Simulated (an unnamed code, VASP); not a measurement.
**Two plane-wave programs on AgHgF3**

File INCAR:

```
SYSTEM = AgHgF3
PREC = Accurate
ENCUT = 600
EDIFF = 1E-6
ISMEAR = 0
SIGMA = 0.1
LREAL = .False.
LASPH = .True.
NELM = 100
ALGO = Normal
ISIF = 3
LWAVE = .False.
LCHARG = .False.
GGA = PE
IBRION = 2
NSW = 100
EDIFFG = -0.05
```

Contents of KPOINTS:

```
regular mesh
0
Gamma
  6 6 6
  0 0 0
```

The input POSCAR:

```
AgHgF3
1.0
    3.9610502283      0.0000000000      0.0000000000
    0.0000000000      3.9610502283      0.0000000000
    0.0000000000      0.0000000000      3.9610502283
Ag Hg F
1 1 3
Direct
    0.0000000000      0.0000000000      0.0000000000
    0.5000000000      0.5000000000      0.5000000000
    0.5000000000      0.5000000000      0.0000000000
    0.0000000000      0.5000000000      0.5000000000
    0.5000000000      0.0000000000      0.5000000000
```

Input for the unnamed code:

```yaml
crystal:
  lattice:
    - [3.9610502283, 0.0, 0.0]
    - [0.0, 3.9610502283, 0.0]
    - [0.0, 0.0, 3.9610502283]
  atoms:
    - { symbol: Ag, position: [0.0, 0.0, 0.0] }
    - { symbol: Hg, position: [0.5, 0.5, 0.5] }
    - { symbol: F, position: [0.5, 0.5, 0.0] }
    - { symbol: F, position: [0.0, 0.5, 0.5] }
    - { symbol: F, position: [0.5, 0.0, 0.5] }
basis:
  ecutwfc: 420
kpoints:
  mp_grid: { grid: [6, 6, 6] }
hamiltonian:
  xc: pbe
scf:
  occupations: { method: gaussian, width: 0.1 }
output:
  forces: true
  stress: true
  eigenvalues: true
relax:
  adjacent_minimum: "off"
  f_tol: 0.05
  max_steps: 80
  cell: { stress_tol: 0.5 }
```

The cell comes from a database or a generator and needn't be the stable form of this composition.

Alike in both runs: task relaxation of cell and atoms; functional PBE; k mesh 6 × 6 × 6; occupations gaussian, width 0.1 eV; no spin polarisation.

|  | VASP | unnamed code |
| --- | --- | --- |
| version | VASP 6.6.1 | unnamed code |
| potentials or method | VASP PAW PBE potentials, release 64 (Ag, Hg, F) | scalar-relativistic, plane waves, PAW |
| plane-wave cutoff (eV) | 600 | 420 |
| valence electrons in the cell | 44 | 60 |

|  | VASP | unnamed code | unnamed code less VASP |
| --- | --- | --- | --- |
| gap on the k mesh at the Fermi level, each at its own relaxed structure (eV) | none | none | - |
| relaxed volume (Å³/atom) | 18.47 | 18.61 | +0.146 |
| relaxed cell length with the largest relative difference (Å) | 4.520 | 4.532 | +0.0119 |
| energy change over the relaxation (meV/atom) | -793 | -756 | +37.7 |

A gap of «none» marks a metal or a gap that the smearing closes. The two sets of potentials don't hold the same shells in valence.

Caveats: the volume moved by over 15 % (VASP). The runs have no spin-orbit coupling, so splittings on Hg are missing.
